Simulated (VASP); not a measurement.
Given:

```xyz
1
Lattice="0.0000 3.0092 3.0694 3.0092 0.0000 3.0694 3.0092 3.0092 0.0000" Properties=species:S:1:pos:R:3 pbc="T T T"
Sr     0.0000     0.0000     0.0000
```

Calculation: PBE GGA, VASP's PBE PAW potentials (set 64) (plane waves; VASP). Numerical set-up: 480 eV cut-off, 8×8×8 Γ-centred mesh, Gaussian smearing of 0.050 eV, potentials Sr_sv.

### Question
Predict the energy per atom (σ→0), band gap (on the k-mesh) with the smallest direct gap where there is one.

### Answer

```json
{
 "band gap (on the k-mesh)": "none (metal, semimetal or under 0.01 eV)",
 "energy per atom (σ→0)": "-1.641 eV/atom"
}
```

The absolute energy has meaning only against runs of the same code, potentials and settings.

The compound is Sr in the fcc structure. This cell was strained or had an atom moved on purpose.
